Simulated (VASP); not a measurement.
# Gap, carriers and strain in BiSb, part 2 of 3

Aim: the gap of BiSb, the masses at its band edges and their response to strain. The cell is generated by rule, not measured, and may not be a known phase.

VASP 6.6.1, plane waves and PAW; the level of theory is named at each step.

Still holding for the runs below: The k-mesh is coarse for a metal.

So far. Step 3 (Bands on a dense mesh): Of the bands kept, 5 cross the Fermi level on this path.

The structure was built from a prototype and need not be the compound's stable phase.

### 4. Bands with spin-orbit coupling

This step: LDA, spin-orbit coupling; plane waves and PAW (Sb, Bi_d); invented cell (VASP 6.6.1).

Spin-orbit coupling can split and shift the band edges, more so for heavy elements, so the bands are solved again with spinors.

INCAR

```
SYSTEM = BiSb
PREC = Accurate
ENCUT = 400
EDIFF = 1E-06
NELM = 100
ISMEAR = 0
SIGMA = 0.02
LREAL = .FALSE.
ALGO = Normal
GGA = CA
LNONCOLLINEAR = .TRUE.
MAGMOM = 0 0 0 0 0 0
NBANDS = 32
GGA_COMPAT = .FALSE.
LASPH = .TRUE.
LSORBIT = .TRUE.
LORBIT = 11
LWAVE = .FALSE.
LCHARG = .FALSE.
KPAR = 4
ISIF = 2
```

POSCAR

```
BiSb
1.0
    3.8191700000      0.0000000000      0.0000000000
    0.0000000000      3.8191700000      0.0000000000
    0.0000000000      0.0000000000      3.8191700000
Sb Bi
1 1
Direct
    0.0000000000      0.0000000000      0.0000000000
    0.5000000000      0.5000000000      0.5000000000
```

KPOINTS

```
Automatic mesh
0
Gamma
8 8 8
0 0 0
```

KPOINTS_OPT

```
Line mode
16
Line-mode
Reciprocal
  0.00000000   0.00000000   0.00000000 GAMMA
  0.00000000   0.50000000   0.00000000 X

  0.00000000   0.50000000   0.00000000 X
  0.50000000   0.50000000   0.00000000 M

  0.50000000   0.50000000   0.00000000 M
  0.00000000   0.00000000   0.00000000 GAMMA

  0.00000000   0.00000000   0.00000000 GAMMA
  0.50000000   0.50000000   0.50000000 R

  0.50000000   0.50000000   0.50000000 R
  0.00000000   0.50000000   0.00000000 X

  0.50000000   0.50000000   0.00000000 M
  0.50000000   0.50000000   0.50000000 R
```

Potentials, in the order of the species: Sb and Bi_d (LDA family, release 64).

The run is started by

```sh
> mpirun -np 4 vasp_ncl
```

What it wrote:

```text
[... set-up lines as in an earlier step ...]
 entering main loop
       N       E                     dE             d eps       ncg     rms          rms(c)
DAV:   1     0.180123716104E+03    0.18012E+03   -0.79511E+03  2240   0.108E+03
DAV:   2     0.770791019149E+01   -0.17242E+03   -0.16746E+03  2344   0.343E+02
DAV:   3    -0.931745844191E+01   -0.17025E+02   -0.16739E+02  2776   0.121E+02
DAV:   4    -0.993731833684E+01   -0.61986E+00   -0.61851E+00  2744   0.255E+01
DAV:   5    -0.996408932051E+01   -0.26771E-01   -0.26769E-01  3184   0.491E+00    0.218E+00
DAV:   6    -0.995607039054E+01    0.80189E-02   -0.17499E-02  3120   0.122E+00    0.126E+00
DAV:   7    -0.995403164857E+01    0.20387E-02   -0.36598E-03  3120   0.411E-01    0.782E-01
DAV:   8    -0.995334132605E+01    0.69032E-03   -0.56180E-04  3160   0.169E-01    0.979E-02
DAV:   9    -0.995329950946E+01    0.41817E-04   -0.10068E-04  2920   0.118E-01    0.113E-02
DAV:  10    -0.995329995760E+01   -0.44814E-06   -0.86225E-06  2688   0.296E-02
   1 F= -.99533000E+01 E0= -.99531098E+01  d E =-.380321E-03  mag=    -0.0000    -0.0000    -0.0000
 Start KPOINTS_OPT (optional k-point list driver)
k-point batch [1-35\96]
       N       E                     dE             ncg
DAV:   1     0.285765767671E+04   -0.91872E+04     2240
DAV:   2    -0.322014912816E+04   -0.60778E+04     2352
DAV:   3    -0.383469688354E+04   -0.61455E+03     2648
DAV:   4    -0.385876805430E+04   -0.24071E+02     2736
DAV:   5    -0.385981902656E+04   -0.10510E+01     3208
DAV:   6    -0.385984354308E+04   -0.24517E-01     3104
DAV:   7    -0.385984421206E+04   -0.66898E-03     3296
DAV:   8    -0.385984422119E+04   -0.91359E-05     2824
DAV:   9    -0.385984422142E+04   -0.23136E-06     1816
[...]
k-point batch [71-96\96]
       N       E                     dE             ncg
DAV:   1     0.798953663046E+04   -0.13369E+05     1664
DAV:   2     0.358584377664E+04   -0.44037E+04     1792
DAV:   3     0.317554647663E+04   -0.41030E+03     2008
DAV:   4     0.316040434742E+04   -0.15142E+02     2168
DAV:   5     0.315988349781E+04   -0.52085E+00     2248
DAV:   6     0.315986848760E+04   -0.15010E-01     2480
DAV:   7     0.315986828819E+04   -0.19941E-03     2240
DAV:   8     0.315986828250E+04   -0.56937E-05     2208
DAV:   9     0.315986828236E+04   -0.13591E-06     1296
```

Wall time 28 s (4 MPI ranks of Intel Xeon 6975P-C (Granite Rapids), shared host); peak memory 1.1 GiB; 1.8 min of CPU time.

OUTCAR, selected parts (step 4):

```text
The static configuration has the point symmetry O_h .

 Found     35 irreducible k-points:

   k-points           NKPTS =     35   k-points in BZ     NKDIM =     35   number of bands    NBANDS=     32

   NELECT =      20.0000    total number of electrons

 E-fermi :   8.3841

 k-point     1 :       0.0000    0.0000    0.0000
  band No.  band energies     occupation
    ...
     16       5.5627      1.00000
     17       6.9148      1.00000
     18       6.9148      1.00000
     19       6.9148      1.00000
     20       6.9148      1.00000
     21      11.7986      0.00000
     22      11.7986      0.00000
     23      11.7986      0.00000
     24      11.7986      0.00000
     25      12.3425      0.00000
    ...

 k-point     2 :       0.1250    0.0000    0.0000
  band No.  band energies     occupation
    ...
     16       5.6674      1.00000
     17       6.8608      1.00000
     18       6.8608      1.00000
     19       7.1012      1.00000
     20       7.1012      1.00000
     21      11.8157      0.00000
     22      11.8157      0.00000
     23      11.9242      0.00000
     24      11.9242      0.00000
     25      12.7490      0.00000
    ...

  Total       -0.0168203     -0.0168203     -0.0168203      0.0000000      0.0000000     -0.0000000
  in kB       -0.4837673     -0.4837673     -0.4837673      0.0000000      0.0000000     -0.0000000
  external PRESSURE =      -0.4837673 kB  Pullay stress =       0.0000000 kB

  FREE ENERGIE OF THE ION-ELECTRON SYSTEM (eV)
  ---------------------------------------------------
  free  energy   TOTEN  =        -9.9532999576 eV

  energy  without entropy=       -9.9529196369  energy(sigma->0) =       -9.95310980

 Spin-Orbit-Coupling matrix elements
 Ion:    1  E_soc:     -0.1551606
 Ion:    2  E_soc:     -1.6587675

 total charge
# of ion       s       p       d       tot
------------------------------------------
    1        1.248   1.110   0.035   2.393
    2        1.557   1.276   9.934  12.767
--------------------------------------------------
tot          2.805   2.385   9.969  15.160

 magnetization (x)
# of ion       s       p       d       tot
------------------------------------------
    1        0.000   0.000   0.000   0.000
    2       -0.000  -0.000   0.000  -0.000
--------------------------------------------------
tot         -0.000  -0.000   0.000  -0.000

 magnetization (y)
# of ion       s       p       d       tot
------------------------------------------
    1       -0.000   0.000   0.000  -0.000
    2        0.000   0.000  -0.000   0.000
--------------------------------------------------
tot          0.000   0.000  -0.000   0.000

 magnetization (z)
# of ion       s       p       d       tot
------------------------------------------
    1       -0.000  -0.000   0.000  -0.000
    2        0.000   0.000   0.000   0.000
--------------------------------------------------
tot          0.000   0.000   0.000   0.000

[... 8 parts as in an earlier step ...]

[... 5 further parts left out ...]
```

LASPH is switched on together with spin-orbit coupling, so the change from the scalar run holds both.

Numbers from this step:

| Quantity | Value |
| --- | --- |
| bands | 32 |
| irreducible k-points | 35 |
| free energy (TOTEN) | -9.953 eV |
| energy at zero smearing | -9.953 eV |
| Fermi energy | 8.384 eV |
| pressure | -0.04838 GPa |

The spin moment in the PAW sphere vanishes on all atoms.

On-site spin-orbit energy by atom:

| atom | on-site spin-orbit energy (eV) |
| --- | --- |
| Sb1 | -0.16 |
| Bi2 | -1.66 |

Electronic bands along the path, in eV, zero at the Fermi level; # counts the bands kept:

| point | #7 | #8 | #9 | #10 | #11 | #12 | #13 | #14 |
| --- | --- | --- | --- | --- | --- | --- | --- | --- |
| Γ | -1.47 | -1.47 | 3.41 | 3.41 | 3.41 | 3.41 | 3.96 | 3.96 |
| 0.47 of the way | -0.83 | -0.83 | 2.35 | 2.35 | 3.85 | 3.85 | 4.04 | 4.04 |
| X | 0.58 | 0.58 | 0.98 | 0.98 | 1.07 | 1.07 | 1.73 | 1.73 |
| 0.47 of the way | 1.04 | 1.04 | 1.05 | 1.05 | 2.72 | 2.72 | 2.83 | 2.83 |
| M | 1.46 | 1.46 | 1.65 | 1.65 | 3.90 | 3.90 | 4.07 | 4.07 |
| 0.47 of the way | -0.42 | -0.42 | 0.99 | 0.99 | 2.94 | 2.94 | 4.79 | 4.79 |
| Γ | -1.47 | -1.47 | 3.41 | 3.41 | 3.41 | 3.41 | 3.96 | 3.96 |
| 0.47 of the way | -0.95 | -0.95 | 1.78 | 1.78 | 2.69 | 2.69 | 3.19 | 3.19 |
| R | -2.35 | -2.35 | -2.35 | -2.35 | -2.10 | -2.10 | -2.10 | -2.10 |
| 0.47 of the way | -1.49 | -1.49 | -1.43 | -1.43 | 2.30 | 2.30 | 2.76 | 2.76 |
| X | 0.58 | 0.58 | 0.98 | 0.98 | 1.07 | 1.07 | 1.73 | 1.73 |
| jump to M | 1.46 | 1.46 | 1.65 | 1.65 | 3.90 | 3.90 | 4.07 | 4.07 |
| 0.53 of the way | -1.16 | -1.16 | -1.07 | -1.07 | 0.53 | 0.53 | 0.73 | 0.73 |
| R | -2.35 | -2.35 | -2.35 | -2.35 | -2.10 | -2.10 | -2.10 | -2.10 |

Of the projections kept (Sb, Bi), the largest for each band there; the rest of the weight can lie on other orbitals:

| point | #7 | #8 | #9 | #10 | #11 | #12 | #13 | #14 |
| --- | --- | --- | --- | --- | --- | --- | --- | --- |
| Γ | Sb 0.51 | Sb 0.51 | Sb 0.52 | Sb 0.52 | Sb 0.52 | Sb 0.52 | Sb 0.51 | Sb 0.51 |
| X | Sb 0.91 | Sb 0.91 | Bi 0.79 | Bi 0.79 | Sb 0.93 | Sb 0.93 | Bi 0.94 | Bi 0.94 |
| M | Sb 0.99 | Sb 0.99 | Bi 0.90 | Bi 0.90 | Bi 0.64 | Bi 0.64 | Bi 0.55 | Bi 0.55 |
| Γ | Sb 0.51 | Sb 0.51 | Sb 0.52 | Sb 0.52 | Sb 0.52 | Sb 0.52 | Sb 0.51 | Sb 0.51 |
| R | Sb 0.89 | Sb 0.89 | Sb 0.89 | Sb 0.89 | Bi 0.94 | Bi 0.94 | Bi 0.94 | Bi 0.94 |
| X | Sb 0.91 | Sb 0.91 | Bi 0.79 | Bi 0.79 | Sb 0.93 | Sb 0.93 | Bi 0.94 | Bi 0.94 |

### 5. Orbitals for bands with HSE06

This step: PBE; plane waves and PAW (Sb, Bi_d); invented cell (VASP 6.6.1).

The hybrid starts from PBE orbitals, which saves many expensive cycles.

INCAR

```
SYSTEM = BiSb
PREC = Accurate
ENCUT = 400
EDIFF = 1E-05
NELM = 100
ISMEAR = 0
SIGMA = 0.02
LREAL = .FALSE.
ALGO = Normal
GGA = PE
NBANDS = 16
LORBIT = 11
LWAVE = .TRUE.
LCHARG = .FALSE.
KPAR = 4
```

POSCAR is that of step 4.

KPOINTS

```
Automatic mesh
0
Gamma
4 4 4
0 0 0
```

The run is started by

```sh
> mpirun -np 4 vasp_std
```

What it wrote:

```text
[banner, memory and clock lines left out]
running    4 mpi-ranks, on    1 nodes
 distrk:  each k-point on    1 cores,    4 groups
 distr:  one band on    1 cores,    1 groups

 POSCAR found type information on POSCAR SbBi
 POSCAR found :  2 types and       2 ions
|                                                                             |
|               ----> ADVICE to this user running VASP <----                  |
|                                                                             |
|     You enforced a specific xc type in the INCAR file but a different       |
|     [... a line on the potential file left out ...]
|     I HOPE YOU KNOW WHAT YOU ARE DOING!                                     |
|                                                                             |

 LDA part: xc-table for (Slater+PW92), standard interpolation
 POSCAR, INCAR and KPOINTS ok, starting setup
 FFT: planning ... GRIDC
 FFT: planning ... GRID_SOFT
 FFT: planning ... GRID
 WAVECAR not read
 entering main loop
       N       E                     dE             d eps       ncg     rms          rms(c)
DAV:   1     0.139640439119E+03    0.13964E+03   -0.86340E+03   320   0.105E+03
DAV:   2     0.103297029837E+01   -0.13861E+03   -0.13630E+03   376   0.308E+02
DAV:   3    -0.754029476206E+01   -0.85733E+01   -0.85394E+01   376   0.831E+01
DAV:   4    -0.774634803061E+01   -0.20605E+00   -0.20601E+00   432   0.145E+01
DAV:   5    -0.775521797132E+01   -0.88699E-02   -0.88699E-02   456   0.248E+00    0.218E+00
DAV:   6    -0.774541779716E+01    0.98002E-02   -0.25670E-02   456   0.906E-01    0.126E+00
DAV:   7    -0.774466841685E+01    0.74938E-03   -0.11833E-02   408   0.659E-01    0.235E-01
DAV:   8    -0.774466048027E+01    0.79366E-05   -0.13987E-03   392   0.321E-01    0.311E-02
DAV:   9    -0.774467559668E+01   -0.15116E-04   -0.10329E-04   448   0.923E-02    0.301E-02
DAV:  10    -0.774467317576E+01    0.24209E-05   -0.45620E-06   288   0.196E-02
   1 F= -.77446732E+01 E0= -.77446732E+01  d E =-.136095E-32
 writing wavefunctions
```

Wall time 1.8 s (4 MPI ranks); peak memory 0.56 GiB.

From OUTCAR (step 5):

```text
   k-points           NKPTS =     10   k-points in BZ     NKDIM =     10   number of bands    NBANDS=     16

   NELECT =      20.0000    total number of electrons

 E-fermi :   8.4214

 k-point     1 :       0.0000    0.0000    0.0000
  band No.  band energies     occupation
    ...
      6      -4.7496      2.00000
      7       2.0487      2.00000
      8       6.8296      2.00000
      9       6.8296      2.00000
     10       6.8296      2.00000
     11      12.0123      0.00000
     12      12.0123      0.00000
     13      14.4161      0.00000
     14      14.4161      0.00000
     15      14.4161      0.00000
    ...

  Total        1.2129628      1.2129628      1.2129628     -0.0000000     -0.0000000      0.0000000
  in kB       34.8859937     34.8859937     34.8859937     -0.0000000     -0.0000000      0.0000000
  external PRESSURE =      34.8859937 kB  Pullay stress =       0.0000000 kB

  FREE ENERGIE OF THE ION-ELECTRON SYSTEM (eV)
  ---------------------------------------------------
  free  energy   TOTEN  =        -7.7446731758 eV

  energy  without entropy=       -7.7446731758  energy(sigma->0) =       -7.74467318

[... 7 parts as in an earlier step ...]

[... 10 further parts left out ...]
```

The PAW data sets were made with LDA, a small mismatch for this functional.

This step gave:

| Item | Value |
| --- | --- |
| bands | 16 |
| irreducible k-points | 10 |
| free energy (TOTEN) | -7.745 eV |
| Fermi energy | 8.421 eV |
| pressure | 3.489 GPa |

[end of part 2 of 3]

[Lines on the potential files, build, host, timing and source positions are cut from VASP's logs without a mark.]

[Logs are printed without paths, hosts, clocks, repeated set-up lines and the standing remarks that a program may print on its own settings, such as how far it seeks lower states.]

[Hosts, paths, dates, database ids (printed as entryN), source tags and the programs' standing remarks are cut or masked in the printed files.]

[In band tables of VASP the shares of atoms and orbitals are scaled to a sum of 1 inside the atoms' spheres.]
